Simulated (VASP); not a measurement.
These are PBEsol GGA, VASP's PBE PAW potentials (set 64) (plane waves; VASP) values and carry that method's errors.

VASP input:

**KPOINTS**
```
Automatic mesh
0
gamma
  9 9 9
```

### POSCAR
```
Cu3Au
3.7137840
  0.9999999734   0.0000000000   0.0000000000
  0.0000000000   0.9999999734   0.0000000000
  0.0000000000   0.0000000000   0.9999999734
Cu Au
3 1
Cartesian
  0.0000000000   0.4999999867   0.4999999867
  0.4999999867   0.0000000000   0.4999999867
  0.4999999867   0.4999999867   0.0000000000
  0.0000000000   0.0000000000   0.0000000000
```

### INCAR
```
SYSTEM = Cu3Au
PREC = Accurate
ENCUT = 400
EDIFF = 1E-7
NELM = 100
ALGO = Normal
LREAL = .FALSE.
LASPH = .TRUE.
ISMEAR = -5
GGA = PS
LMAXMIX = 6
LWAVE = .FALSE.
LCHARG = .TRUE.
LORBIT = 11
NEDOS = 601
ISIF = 2
```

POTCAR, in this order: Cu Au (PBE.64 set). Program: vasp_std.

Unless said otherwise, spin-orbit coupling is left out, though it shifts the bands of the heavy elements here.

Question: Predict the energy per atom (σ→0), band gap (on the k-mesh).

Answer: 
The energy per atom (σ→0) is -411.4 kJ/mol-atom and the band gap (on the k-mesh) comes out as none (metal, semimetal or under 0.01 eV).

OSZICAR:
```
...
DAV:  15    -0.170557052720E+02    0.29576E-05   -0.77144E-07  1918   0.985E-03    0.477E-03
DAV:  16    -0.170557066557E+02   -0.13836E-05   -0.11559E-07  1046   0.933E-03    0.329E-03
DAV:  17    -0.170557063091E+02    0.34654E-06   -0.33346E-08  1010   0.164E-03    0.180E-04
DAV:  18    -0.170557065045E+02   -0.19536E-06   -0.80362E-09   998   0.173E-03    0.659E-04
DAV:  19    -0.170557064003E+02    0.10417E-06   -0.34433E-09  1000   0.117E-03    0.243E-04
DAV:  20    -0.170557062504E+02    0.14991E-06   -0.27210E-09   992   0.435E-04    0.409E-05
DAV:  21    -0.170557062117E+02    0.38684E-07   -0.51414E-10   988   0.386E-04
   1 F= -.17055706E+02 E0= -.17055706E+02  d E =0.000000E+00
```

The compound is Cu3Au in the L1_2 structure. It was relaxed first.
